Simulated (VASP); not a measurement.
# XPS shifts in Ga4CuN3, part 2 of 3

Which atoms of Ga4CuN3 bind their core electrons more tightly, and does the hole change the order?

VASP 6.6.1, plane waves and PAW; the level of theory is named at each step.

Still holding for the runs below: This run allows spin, but its moments start at zero, where symmetry between the spins tends to hold them, although Cu can carry a moment.

So far. Step 2 (Relaxation): At PBEsol, with these data sets, the largest force is down to 0.035 eV/Å.

## (3) Initial state

This step: PBEsol, zero-moment start; plane waves and PAW (Cu, Ga_d, N) (VASP 6.6.1).

The cell without a hole gives, with ICORELEVEL = 1, the Kohn-Sham core levels of the initial state.

INCAR

```
SYSTEM = Ga4CuN3
PREC = Normal
ENCUT = 400
EDIFF = 1E-05
NELM = 120
ISMEAR = 0
SIGMA = 0.1
LREAL = Auto
ALGO = Fast
GGA = PS
NBANDS = 52
ISPIN = 2
MAGMOM = 0 0 0 0 0 0 0 0
LASPH = .TRUE.
LMAXMIX = 4
LORBIT = 11
LWAVE = .FALSE.
LCHARG = .FALSE.
KPAR = 2
NCORE = 2
ICORELEVEL = 1
ISIF = 0
LVHAR = .TRUE.
```

POSCAR

```
Ga4CuN3
1.0
    6.4200000000      0.0000000000      0.0000000000
   -3.2100000000      5.5598830923      0.0000000000
    0.0000000000      0.0000000000     14.6316949909
Cu Ga N
1 4 3
Direct
    0.8322095778      0.6650991760      0.5718613646
    0.6586203507      0.8392968820      0.4873650415
    0.1657198899      0.3318318643      0.4690608426
    0.6620420001      0.3242650072      0.4805758293
    0.1735621187      0.8356135866      0.4809614846
    0.3319266821      0.1656786736      0.4633752516
    0.3317539375      0.6640393568      0.4637079057
    0.8333984021      0.1656567445      0.4629661841
```

KPOINTS

```
Automatic mesh
0
Gamma
4 4 1
0 0 0
```

Potentials, in the order of the species: Cu, Ga_d and N (PBE family, release 64).

Started as:

```sh
mpirun -np 4 vasp_std
```

Output:

```text
[banner, memory and clock lines left out]
running    4 mpi-ranks, on    1 nodes
 distrk:  each k-point on    2 cores,    2 groups
 distr:  one band on    2 cores,    1 groups

 POSCAR found type information on POSCAR CuGaN
 POSCAR found :  3 types and       8 ions
 [... a notice as in an earlier step ...]

 [... a notice as in an earlier step ...]

 LDA part: xc-table for (Slater+PW92), standard interpolation
 POSCAR, INCAR and KPOINTS ok, starting setup
 FFT: planning ... GRIDC
 FFT: planning ... GRID_SOFT
 FFT: planning ... GRID
 WAVECAR not read
 entering main loop
       N       E                     dE             d eps       ncg     rms          rms(c)
DAV:   1     0.598981355690E+03    0.59898E+03   -0.30579E+04  2232   0.125E+03
DAV:   2     0.735016321432E+02   -0.52548E+03   -0.48960E+03  2428   0.327E+02
DAV:   3    -0.417236301502E+02   -0.11523E+03   -0.11210E+03  2968   0.153E+02
DAV:   4    -0.511715120955E+02   -0.94479E+01   -0.93079E+01  2872   0.457E+01
DAV:   5    -0.516208610458E+02   -0.44935E+00   -0.44803E+00  3080   0.100E+01    0.219E+01
RMM:   6    -0.485788080730E+02    0.30421E+01   -0.88712E+01  2939   0.494E+01    0.161E+01
RMM:   7    -0.410068550615E+02    0.75720E+01   -0.29400E+01  2597   0.338E+01    0.501E+00
RMM:   8    -0.407424864309E+02    0.26437E+00   -0.42703E+00  2956   0.119E+01    0.267E+00
RMM:   9    -0.409452990015E+02   -0.20281E+00   -0.18802E+00  2762   0.902E+00    0.362E+00
RMM:  10    -0.406823004637E+02    0.26300E+00   -0.11890E+00  3209   0.597E+00    0.445E-01
RMM:  11    -0.407007723229E+02   -0.18472E-01   -0.21247E-01  3179   0.136E+00    0.343E-01
RMM:  12    -0.407027146402E+02   -0.19423E-02   -0.37987E-02  3048   0.677E-01    0.321E-01
RMM:  13    -0.407007604290E+02    0.19542E-02   -0.87354E-03  3300   0.458E-01    0.152E-01
RMM:  14    -0.407014453835E+02   -0.68495E-03   -0.46748E-03  2894   0.270E-01    0.698E-02
RMM:  15    -0.407020242879E+02   -0.57890E-03   -0.18676E-03  2791   0.127E-01    0.916E-02
RMM:  16    -0.407025855199E+02   -0.56123E-03   -0.73240E-04  2632   0.810E-02    0.512E-02
RMM:  17    -0.407031271698E+02   -0.54165E-03   -0.88406E-04  2628   0.815E-02    0.295E-02
RMM:  18    -0.407034046720E+02   -0.27750E-03   -0.16303E-04  2541   0.445E-02    0.237E-02
RMM:  19    -0.407041984574E+02   -0.79379E-03   -0.15428E-04  2434   0.412E-02    0.131E-02
RMM:  20    -0.407045316483E+02   -0.33319E-03   -0.59776E-05  2137   0.260E-02    0.905E-03
RMM:  21    -0.407046875846E+02   -0.15594E-03   -0.26218E-05  1961   0.152E-02    0.405E-03
RMM:  22    -0.407047477448E+02   -0.60160E-04   -0.10514E-05  1855   0.110E-02    0.357E-03
RMM:  23    -0.407047579436E+02   -0.10199E-04   -0.33892E-06  1510   0.789E-03    0.188E-03
RMM:  24    -0.407047665990E+02   -0.86554E-05   -0.24801E-06  1402   0.609E-03
   1 F= -.40704767E+02 E0= -.40698380E+02  d E =-.127728E-01  mag=    -0.0000
```

Wall time 2.1 min (4 MPI ranks of Intel Xeon Platinum 8175M at 2.50GHz (Skylake/Cascade Lake), shared host); peak memory 1.2 GiB.

OUTCAR, selected parts (step 3):

```text
The static configuration has the point symmetry C_1 .

 Found     10 irreducible k-points:

   k-points           NKPTS =     10   k-points in BZ     NKDIM =     10   number of bands    NBANDS=     52

   NELECT =      78.0000    total number of electrons

 the core state eigenenergies are
   1-  1s  -8851.1812  2s  -1063.4521  2p   -917.9208  3s   -114.9926  3p    -72.3656

   2-  1s -10226.1346  2s  -1259.5647  2p  -1096.0256  3s   -145.5843  3p    -96.3186

   3-  1s -10226.0957  2s  -1259.5160  2p  -1095.9743  3s   -145.6593  3p    -96.3986

   4-  1s -10226.1461  2s  -1259.5733  2p  -1096.0346  3s   -145.5907  3p    -96.3248

   5-  1s -10226.1493  2s  -1259.5767  2p  -1096.0379  3s   -145.5944  3p    -96.3286

   6-  1s   -379.0088
   7-  1s   -378.9775
   8-  1s   -378.9778

 E-fermi :  -1.6474

 spin component 1
 k-point     1 :       0.0000    0.0000    0.0000
  band No.  band energies     occupation
    ...
     34      -4.9285      1.00000
     35      -4.7127      1.00000
     36      -4.6877      1.00000
     37      -3.9756      1.00000
     38      -3.9640      1.00000
     39      -1.6149      0.32252
     40      -1.1284      0.00000
     41      -1.0171      0.00000
     42      -0.3634      0.00000
     43       0.7194      0.00000
    ...

 k-point     2 :       0.2500    0.0000    0.0000
  band No.  band energies     occupation
    ...
     35      -4.8080      1.00000
     36      -4.7918      1.00000
     37      -4.2768      1.00000
     38      -4.0480      1.00000
     39      -2.0696      1.00000
     40      -1.2848      0.00000
     41      -1.1475      0.00000
     42       0.5273      0.00000
     43       0.9410      0.00000
     44       1.1743      0.00000
    ...

 k-point     3 :       0.0000    0.2500    0.0000
  band No.  band energies     occupation
    ...
     35      -4.8075      1.00000
     36      -4.7917      1.00000
     37      -4.2763      1.00000
     38      -4.0498      1.00000
     39      -2.0699      1.00000
     40      -1.2818      0.00000
     41      -1.1427      0.00000
     42       0.5277      0.00000
     43       0.9413      0.00000
     44       1.1755      0.00000
    ...

 k-point     4 :      -0.2500    0.2500    0.0000
  band No.  band energies     occupation
    ...
     35      -4.8144      1.00000
     36      -4.7950      1.00000
     37      -4.2901      1.00000
     38      -4.0332      1.00000
     39      -2.1135      1.00000
     40      -1.2619      0.00000
     41      -1.0926      0.00000
     42       0.5453      0.00000
     43       0.9403      0.00000
     44       1.2114      0.00000
    ...

 POSITION                                       TOTAL-FORCE (eV/Angst)
 -----------------------------------------------------------------------------------
      3.20782      3.69787      8.36730        -0.013461      0.011525      0.188787
      1.53420      4.66639      7.13098         0.021054     -0.020971      0.018156
     -0.00126      1.84495      6.86316        -0.006217     -0.011615      0.011784
      3.20942      1.80288      7.03164         0.043749      0.023744     -0.088232
     -1.56805      4.64591      7.03728        -0.019710     -0.026202     -0.080117
      1.59914      0.92115      6.77997        -0.045032      0.011812     -0.017788
     -0.00171      3.69198      6.78483         0.006323     -0.014573     -0.021011
      4.81866      0.92103      6.77398         0.013295      0.026279     -0.011580
 -----------------------------------------------------------------------------------
    total drift:                                0.005073     -0.001141     -0.061814

  FREE ENERGIE OF THE ION-ELECTRON SYSTEM (eV)
  ---------------------------------------------------
  free  energy   TOTEN  =       -40.7047665990 eV

  energy  without entropy=      -40.6919938112  energy(sigma->0) =      -40.69838021

 total charge
# of ion       s       p       d       tot
------------------------------------------
    1        0.543   0.255   9.217  10.015
    2        0.928   0.817  10.093  11.838
    3        0.833   0.900  10.158  11.891
    4        0.929   0.809  10.090  11.829
    5        0.929   0.810  10.091  11.830
    6        1.258   2.408   0.000   3.667
    7        1.258   2.411   0.000   3.669
    8        1.258   2.410   0.000   3.668
--------------------------------------------------
tot          7.938  10.821  49.648  68.408

 magnetization (x)
# of ion       s       p       d       tot
------------------------------------------
    1       -0.000  -0.000  -0.000  -0.000
    2        0.000   0.000   0.000   0.000
    3        0.000   0.000  -0.000   0.000
    4       -0.000   0.000  -0.000   0.000
    5        0.000   0.000  -0.000   0.000
    6       -0.000  -0.000   0.000  -0.000
    7        0.000  -0.000   0.000  -0.000
    8        0.000  -0.000   0.000  -0.000
--------------------------------------------------
tot          0.000  -0.000  -0.000  -0.000

[... 5 parts as in an earlier step ...]

[... 8 further parts left out ...]
```

These are scalar-relativistic Kohn-Sham levels of the ground state, with no core hole, so they are not binding energies.

Numbers from this step:

```
free energy (TOTEN)     : -40.70 eV
energy at zero smearing : -40.70 eV
Fermi energy            : -1.647 eV
```

The two shallowest core shells; atoms whose shallowest level rounds to another's at 0.01 eV are left out. Core levels, by row:

| atom | shell | level below the Fermi level (eV) |
| --- | --- | --- |
| Cu1 | 3s | 113.3 |
| Cu1 | 3p | 70.72 |
| Ga2 | 3s | 143.9 |
| Ga2 | 3p | 94.67 |
| Ga3 | 3s | 144 |
| Ga3 | 3p | 94.75 |
| Ga4 | 3s | 143.9 |
| Ga4 | 3p | 94.68 |
| N6 | 1s | 377.4 |
| N7 | 1s | 377.3 |

## (4) Core hole, atom Ga3, shell 2p

This step: final-state core hole with the electron kept at the Fermi level, PBEsol, zero-moment start; plane waves and PAW (Ga_d, Cu, Ga_d, N) (VASP 6.6.1).

System of this step: Ga4CuN3. The cell holds 8 atoms: 4 Ga, 1 Cu and 3 N. Cell: a = 6.420 Å, b = 6.420 Å, c = 14.632 Å, α = 90.0°, β = 90.0°, γ = 120.0°. It derives from GaN. In the sheet, Cu replaces an atom. Vacuum lies along c.

A core electron of Ga3 (2p) is moved to the Fermi level; this atom comes first in POSCAR as a species of its own.

INCAR: that of step 3 with these lines changed.

```diff
@@ -15,3 +15,2 @@
 LMAXMIX = 4
-LORBIT = 11
 LWAVE = .FALSE.
@@ -20,4 +19,7 @@
 NCORE = 2
-ICORELEVEL = 1
+ICORELEVEL = 2
+CLNT = 1
+CLN = 2
+CLL = 1
+CLZ = 1
 ISIF = 0
-LVHAR = .TRUE.
```

POSCAR: that of step 3 with these lines changed.

```diff
@@ -5,8 +5,8 @@
     0.0000000000      0.0000000000     14.6316949909
-Cu Ga N
-1 4 3
+Ga Cu Ga N
+1 1 3 3
 Direct
+    0.1657198899      0.3318318643      0.4690608426
     0.8322095778      0.6650991760      0.5718613646
     0.6586203507      0.8392968820      0.4873650415
-    0.1657198899      0.3318318643      0.4690608426
     0.6620420001      0.3242650072      0.4805758293
```

KPOINTS is that of step 3.

Potentials, in the order of the species: Ga_d, Cu, Ga_d and N (PBE family, release 64).

Started as:

```sh
mpirun -np 4 vasp_std
```

Output:

```text
[banner, memory and clock lines left out]
running    4 mpi-ranks, on    1 nodes
 distrk:  each k-point on    2 cores,    2 groups
 distr:  one band on    2 cores,    1 groups

 POSCAR found type information on POSCAR GaCuGaN
 POSCAR found :  4 types and       8 ions
 [... a notice as in an earlier step ...]

 [... a notice as in an earlier step ...]

 LDA part: xc-table for (Slater+PW92), standard interpolation
 POSCAR, INCAR and KPOINTS ok, starting setup
 FFT: planning ... GRIDC
 FFT: planning ... GRID_SOFT
 FFT: planning ... GRID
 WAVECAR not read
 entering main loop
       N       E                     dE             d eps       ncg     rms          rms(c)
DAV:   1     0.244617220327E+03    0.24462E+03   -0.32373E+04  2296   0.131E+03
DAV:   2    -0.299407850518E+03   -0.54403E+03   -0.51026E+03  2472   0.344E+02
DAV:   3    -0.414519474875E+03   -0.11511E+03   -0.11149E+03  2940   0.154E+02
DAV:   4    -0.424325070378E+03   -0.98056E+01   -0.95501E+01  2864   0.476E+01
DAV:   5    -0.424837721319E+03   -0.51265E+00   -0.51039E+00  3280   0.112E+01    0.215E+01
RMM:   6    -0.421959086308E+03    0.28786E+01   -0.81075E+01  2997   0.465E+01    0.152E+01
RMM:   7    -0.414796758237E+03    0.71623E+01   -0.28468E+01  2919   0.340E+01    0.493E+00
RMM:   8    -0.414590219191E+03    0.20654E+00   -0.44032E+00  3316   0.108E+01    0.284E+00
RMM:   9    -0.414821127181E+03   -0.23091E+00   -0.21712E+00  3280   0.943E+00    0.373E+00
RMM:  10    -0.414535209794E+03    0.28592E+00   -0.14812E+00  3439   0.626E+00    0.568E-01
RMM:  11    -0.414549493859E+03   -0.14284E-01   -0.20308E-01  3522   0.118E+00    0.425E-01
RMM:  12    -0.414548251201E+03    0.12427E-02   -0.27415E-02  3369   0.694E-01    0.155E-01
RMM:  13    -0.414548786282E+03   -0.53508E-03   -0.12787E-02  3459   0.371E-01    0.887E-02
RMM:  14    -0.414549297078E+03   -0.51080E-03   -0.53009E-03  3236   0.187E-01    0.720E-02
RMM:  15    -0.414549618838E+03   -0.32176E-03   -0.15072E-03  2944   0.144E-01    0.878E-02
RMM:  16    -0.414550031146E+03   -0.41231E-03   -0.10833E-03  2758   0.131E-01    0.346E-02
RMM:  17    -0.414550869013E+03   -0.83787E-03   -0.11988E-03  2882   0.929E-02    0.510E-02
RMM:  18    -0.414551099297E+03   -0.23028E-03   -0.21723E-04  2463   0.508E-02    0.344E-02
RMM:  19    -0.414551383034E+03   -0.28374E-03   -0.15625E-04  2627   0.459E-02    0.103E-02
RMM:  20    -0.414551633963E+03   -0.25093E-03   -0.80290E-05  2311   0.321E-02    0.120E-02
RMM:  21    -0.414551713301E+03   -0.79338E-04   -0.19440E-05  1921   0.165E-02    0.105E-02
RMM:  22    -0.414551722049E+03   -0.87487E-05   -0.57899E-06  1792   0.110E-02
   1 F= -.41455172E+03 E0= -.41453400E+03  d E =-.354523E-01  mag=    -0.0222
```

Elapsed: 2.1 min, on 4 MPI ranks; peak memory 1.2 GiB; 8.5 min of CPU time.

OUTCAR, selected parts (step 4):

```text
The static configuration has the point symmetry C_1 .

 Found     10 irreducible k-points:

   NELECT =      79.0000    total number of electrons

 the core state eigenenergies are
   1-  1s -10361.1865  2s  -1336.7941  2p  -1182.4547  3s   -166.8213  3p   -117.1884

   2-  1s  -8850.9099  2s  -1063.1887  2p   -917.6569  3s   -114.6985  3p    -72.0676

   3-  1s -10226.1887  2s  -1259.6212  2p  -1096.0818  3s   -145.6478  3p    -96.3825

   4-  1s -10226.1883  2s  -1259.6193  2p  -1096.0802  3s   -145.6432  3p    -96.3778

   5-  1s -10226.1908  2s  -1259.6220  2p  -1096.0828  3s   -145.6464  3p    -96.3810

   6-  1s   -379.4837
   7-  1s   -379.4548
   8-  1s   -379.4552

 E-fermi :  -1.5226

 spin component 1
 k-point     1 :       0.0000    0.0000    0.0000
  band No.  band energies     occupation
    ...
     36      -4.7246      1.00000
     37      -4.4342      1.00000
     38      -4.4285      1.00000
     39      -1.8454      1.00000
     40      -1.6564      0.97072
     41      -1.1446      0.00000
     42      -1.0392      0.00000
     43      -0.5243      0.00000
     44       1.1036      0.00000
     45       1.1931      0.00000
    ...

 k-point     2 :       0.2500    0.0000    0.0000
  band No.  band energies     occupation
    ...
     35      -4.7344      1.00000
     36      -4.7226      1.00000
     37      -4.5990      1.00000
     38      -4.5048      1.00000
     39      -2.1155      1.00000
     40      -1.4778      0.26320
     41      -1.1758      0.00000
     42      -0.6487      0.00000
     43      -0.2137      0.00000
     44       0.8967      0.00000
    ...

 k-point     3 :       0.0000    0.2500    0.0000
  band No.  band energies     occupation
    ...
     35      -4.7352      1.00000
     36      -4.7225      1.00000
     37      -4.5996      1.00000
     38      -4.5062      1.00000
     39      -2.1165      1.00000
     40      -1.4752      0.25131
     41      -1.1695      0.00000
     42      -0.6499      0.00000
     43      -0.2129      0.00000
     44       0.8964      0.00000
    ...

 k-point     4 :      -0.2500    0.2500    0.0000
  band No.  band energies     occupation
    ...
     35      -4.7374      1.00000
     36      -4.7354      1.00000
     37      -4.5983      1.00000
     38      -4.4956      1.00000
     39      -2.1556      1.00000
     40      -1.4600      0.18782
     41      -1.1087      0.00000
     42      -0.6615      0.00000
     43      -0.2199      0.00000
     44       0.9554      0.00000
    ...

 POSITION                                       TOTAL-FORCE (eV/Angst)
 -----------------------------------------------------------------------------------
     -0.00126      1.84495      6.86316        -0.016576     -0.001253     -0.259400
      3.20782      3.69787      8.36730        -0.051438      0.036735     -0.061384
      1.53420      4.66639      7.13098         1.047581     -0.613079      0.715956
      3.20942      1.80288      7.03164         0.042702      1.314677      0.359507
     -1.56805      4.64591      7.03728        -1.136279     -0.668962      0.376680
      1.59914      0.92115      6.77997        -1.302358      0.734864     -0.346732
     -0.00171      3.69198      6.78483         0.075311     -1.513723     -0.398933
      4.81866      0.92103      6.77398         1.341056      0.710742     -0.385693
 -----------------------------------------------------------------------------------
    total drift:                                0.005176     -0.001225     -0.061681

  FREE ENERGIE OF THE ION-ELECTRON SYSTEM (eV)
  ---------------------------------------------------
  free  energy   TOTEN  =      -414.5517220492 eV

  energy  without entropy=     -414.5162697718  energy(sigma->0) =     -414.53399591

[... 7 parts as in an earlier step ...]

[... 9 further parts left out ...]
```

Numbers from this step:

```
free energy (TOTEN)                               : -414.5517 eV
energy at zero smearing                           : -414.5340 eV
Fermi energy                                      : -1.523 eV
moment of the cell, from the last line of the log : -0.0222 μB
```

This is the reference for holes on Ga.

## (5) Core hole, atom Ga4, shell 2p

The same hole on the next atom.

INCAR is that of step 4.

POSCAR: that of step 4 with these lines changed.

```diff
@@ -8,6 +8,6 @@
 Direct
-    0.1657198899      0.3318318643      0.4690608426
+    0.6620420001      0.3242650072      0.4805758293
     0.8322095778      0.6650991760      0.5718613646
     0.6586203507      0.8392968820      0.4873650415
-    0.6620420001      0.3242650072      0.4805758293
+    0.1657198899      0.3318318643      0.4690608426
     0.1735621187      0.8356135866      0.4809614846
```

KPOINTS is that of step 4.

Started as:

```sh
mpirun -np 4 vasp_std
```

Output:

```text
[... set-up lines as in an earlier step ...]
 entering main loop
       N       E                     dE             d eps       ncg     rms          rms(c)
DAV:   1     0.243415268206E+03    0.24342E+03   -0.32392E+04  2296   0.132E+03
DAV:   2    -0.298050187573E+03   -0.54147E+03   -0.50779E+03  2448   0.341E+02
DAV:   3    -0.414710275406E+03   -0.11666E+03   -0.11298E+03  2896   0.154E+02
DAV:   4    -0.425424469541E+03   -0.10714E+02   -0.10518E+02  2924   0.492E+01
[...]
RMM:  25    -0.415307379771E+03   -0.13329E-03   -0.23766E-05  1890   0.138E-02    0.334E-03
RMM:  26    -0.415307424463E+03   -0.44691E-04   -0.10591E-05  1757   0.136E-02    0.138E-03
RMM:  27    -0.415307431538E+03   -0.70750E-05   -0.31928E-06  1548   0.752E-03
   1 F= -.41530743E+03 E0= -.41528470E+03  d E =-.454610E-01  mag=    -0.0000
```

Run time: 2.7 min. Hardware: 4 MPI ranks; peak memory 1.2 GiB; 11 min of CPU time.

Parts of OUTCAR (step 5):

```text
 POSITION                                       TOTAL-FORCE (eV/Angst)
 -----------------------------------------------------------------------------------
      3.20942      1.80288      7.03164         0.122999      0.692449      0.072826
      3.20782      3.69787      8.36730        -0.076919     -0.228406     -0.081635
      1.53420      4.66639      7.13098         0.472687     -0.341926      0.381731
     -0.00126      1.84495      6.86316        -0.009472      0.355422      0.028084
     -1.56805      4.64591      7.03728        -0.521848     -0.423511      0.032110
      1.59914      0.92115      6.77997         0.905851      0.075005     -0.168369
     -0.00171      3.69198      6.78483         0.040414     -0.135595     -0.056818
      4.81866      0.92103      6.77398        -0.933712      0.006562     -0.207930
 -----------------------------------------------------------------------------------
    total drift:                                0.005115     -0.002508     -0.062144

  FREE ENERGIE OF THE ION-ELECTRON SYSTEM (eV)
  ---------------------------------------------------
  free  energy   TOTEN  =      -415.3074315379 eV

  energy  without entropy=     -415.2619705195  energy(sigma->0) =     -415.28470103

[... 2 parts as in an earlier step ...]

[... 1 further part left out ...]
[key lines of the parts left out:]
E-fermi :  -1.7158
```

Against the hole on Ga3 the energy differs by -0.75 eV.

(Part 2 of 3 ends here.)

[Lines on the potential files, build, host, timing and source positions are cut from VASP's logs without a mark.]

[Logs are printed without paths, hosts, clocks, repeated set-up lines and the standing remarks that a program may print on its own settings, such as how far it seeks lower states.]

[Hosts, paths, dates, database ids (printed as entryN), source tags and the programs' standing remarks are cut or masked in the printed files.]
